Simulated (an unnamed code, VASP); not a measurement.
Al3InSb4: VASP beside the unnamed code

```
Al In Sb
1.0
     4.47252    0.00000    0.00000
     0.00000    4.47252    0.00000
     0.00000    0.00000   12.64056
Al In Sb
3 1 4
Cartesian
  0.0000 0.0000 3.2554
  2.2363 2.2363 6.3203
  0.0000 0.0000 9.3852
  2.2363 2.2363 0.0000
  2.2363 0.0000 10.8987
  0.0000 2.2363 1.7418
  2.2363 0.0000 4.7885
  0.0000 2.2363 7.8520
```

Alike in both runs: functional PBE; k mesh 6 × 6 × 4; occupations gaussian, width 0.02 eV; no spin polarisation.

The unnamed code relaxed the structure, and its values are those at the end. VASP's run is a single point on that final structure, the one shown.

```csv
,VASP,unnamed code
version,VASP 6.6.1,unnamed code
potentials or method,"VASP PAW PBE potentials, release 64 (Al, In_d, Sb)","scalar-relativistic, plane waves, PAW"
plane-wave cutoff (eV),520,420
valence electrons in the cell,42,82
```

|  | VASP | unnamed code | unnamed code less VASP |
| --- | --- | --- | --- |
| gap on the k mesh at the Fermi level (eV) | 0.73 | 0.72 | -0.004 |
| least direct gap on the mesh (eV) | 0.73 | 0.72 | -0.004 |
| pressure (GPa) | 0.1 | 0.0 | -0.11 |
| rms of the force components (eV/Å) | 0.006 | 0.000 | -0.0054 |

The functional is the same, so the differences come from potentials, cutoffs and numerics. The two sets of potentials don't hold the same shells in valence.

Caveats: spin-orbit coupling is left out, which moves the levels of the heavy elements. A k mesh can miss the band edges.

Time and hardware:

|  | VASP | unnamed code |
| --- | --- | --- |
| wall time | not given | 62 s |
| run on | 1 core | 1 thread |
| processor | AMD EPYC 7R13 (Zen 3) | AMD EPYC 9R45 (Zen 5) |
| launch command | `mpirun -np 1 vasp_std > vasp.out` | `dft run input.yaml --threads 1 --pin off --max-ram 2560MiB --backend cpu --events-out ev --progress --plain --runs-dir out` |

Each run was timed once on a shared host, so it is rough. The unnamed code's time covers its whole relaxation, of 5 steps. The unnamed code was a development build.
